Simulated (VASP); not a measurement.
Method: PBE GGA, VASP's PBE PAW potentials (set 64) (plane waves; VASP).

VASP ran on this input.

INCAR:
```
SYSTEM = Mo(111) slab
PREC = Normal; ENCUT = 400; LREAL = .FALSE.
LASPH = .TRUE.
EDIFF = 1E-6; NELM = 100; NELMIN = 4
ALGO = Normal; LMAXMIX = 4
ISMEAR = 1; SIGMA = 0.1
GGA = PE
LWAVE = .FALSE.; LCHARG = .FALSE.; LORBIT = 11
LVHAR = .TRUE.
DIPOL = 0.5 0.5 0.5
LDIPOL = .TRUE.; IDIPOL = 3
```

**KPOINTS**
```
Automatic mesh
0
Gamma
  7 7 1
```

### POSCAR
```
Mo(111) slab
1
    4.4746060322     0.0000000000     0.0000000000
   -2.2373025139     3.8751219071     0.0000000000
    0.0000000000     0.0000000000    29.6807826980
Mo
16
Direct
  0.0000000000   0.0000000000   0.2789978374
  0.6666670000   0.3333330000   0.3028619286
  0.3333330000   0.6666670000   0.3259610365
  0.0000000000   0.0000000000   0.3618476054
  0.6666670000   0.3333330000   0.3913129802
  0.3333330000   0.6666670000   0.4237278874
  0.0000000000   0.0000000000   0.4540693473
  0.6666670000   0.3333330000   0.4853096619
  0.3333330000   0.6666670000   0.5146903381
  0.0000000000   0.0000000000   0.5459306527
  0.6666670000   0.3333330000   0.5762721126
  0.3333330000   0.6666670000   0.6086870198
  0.0000000000   0.0000000000   0.6381523946
  0.6666670000   0.3333330000   0.6740389635
  0.3333330000   0.6666670000   0.6971380714
  0.0000000000   0.0000000000   0.7210021626
```

POTCAR, in this order: Mo_sv (PBE.64 set). Program: vasp_std. Read from the step before: WAVECAR.

Problem. Estimate the energy per atom (σ→0), band gap (on the k-mesh).

Solution. 
| Property | Value |
|---|---|
| energy per atom (σ→0) | -10.534 eV/atom |
| band gap (on the k-mesh) | none (metal, semimetal or under 0.01 eV) |

File OSZICAR:
```
       N       E                     dE             d eps       ncg     rms          rms(c)
DAV:   1    -0.168538308316E+03   -0.16854E+03   -0.69144E-04  2840   0.153E-01    0.786E-02
DAV:   2    -0.168544442949E+03   -0.61346E-02   -0.16576E-02  2864   0.766E-01    0.354E-01
DAV:   3    -0.168537943645E+03    0.64993E-02   -0.10972E-02  3096   0.630E-01    0.471E-02
DAV:   4    -0.168537947017E+03   -0.33716E-05   -0.46989E-04  2672   0.612E-02    0.884E-03
DAV:   5    -0.168537950107E+03   -0.30901E-05   -0.29702E-05  2552   0.122E-02    0.282E-03
DAV:   6    -0.168537950388E+03   -0.28137E-06   -0.28615E-06  1984   0.665E-03
   1 F= -.16853795E+03 E0= -.16853982E+03  d E =0.560678E-02
```

The cell is a thin slab with vacuum, built from Mo (bcc): (111) face.
